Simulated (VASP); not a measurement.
The system is HPtBr3.

```
H Pt Br
1.0
     4.68425    0.00000    0.00000
     0.00000    4.68425    0.00000
     0.00000    0.00000    4.68425
H Pt Br
1 1 3
Direct
  0.50000 0.50000 0.50000
  0.00000 0.00000 0.00000
  0.50000 0.50000 0.00000
  0.00000 0.50000 0.50000
  0.50000 0.00000 0.50000
```

The cell was built by a generator and needn't be a form met in nature.

The cell isn't the ideal one: species swapped into the NdCoO3 type (Pm-3m, No. 221).

```yaml
Program: VASP 6.6.1
Task: relaxation of cell and atoms
Functional: PBE
Potentials_or_basis: VASP PAW PBE potentials, release 64 (H, Pt, Br)
Cutoff: 600 eV
k_mesh: 8 × 8 × 8
Occupations: gaussian, width 0.1 eV
Spin: no spin polarisation
```

At the start: pressure -2.2 GPa; volume 20.56 Å³/atom.

**Question.** Where does the relaxation end?

**Answer.** Over 3 steps the energy falls by 9.2 meV/atom and the volume is 19.34 Å³/atom (-5.9 %); space group Pm-3m (No. 221, to 0.05 Å).

The path:
```tsv
step	energy change (eV)	largest force (eV/Å)	pressure (GPa)	volume (Å³)
1	0.0000	0.0000	-2.25	102.78
2	-0.0410	0.0000	-0.79	98.55
3	-0.0459	0.0000	-0.03	96.69
```

Final structure:
```
CELL_PARAMETERS angstrom
4.58978 0.00000 0.00000
0.00000 4.58978 0.00000
0.00000 0.00000 4.58978
ATOMIC_POSITIONS crystal
H 0.50000 0.50000 0.50000
Pt 0.00000 0.00000 0.00000
Br 0.50000 0.50000 0.00000
Br 0.00000 0.50000 0.50000
Br 0.50000 0.00000 0.50000
```

Run time: the PBE cell relaxation behind this (5 atoms in its input) took 2 min on one MPI rank of AMD EPYC 9R45 (Zen 5). The command was `mpirun -np 1 vasp_std > vasp.out`. The host was shared with other jobs, which can slow a run.
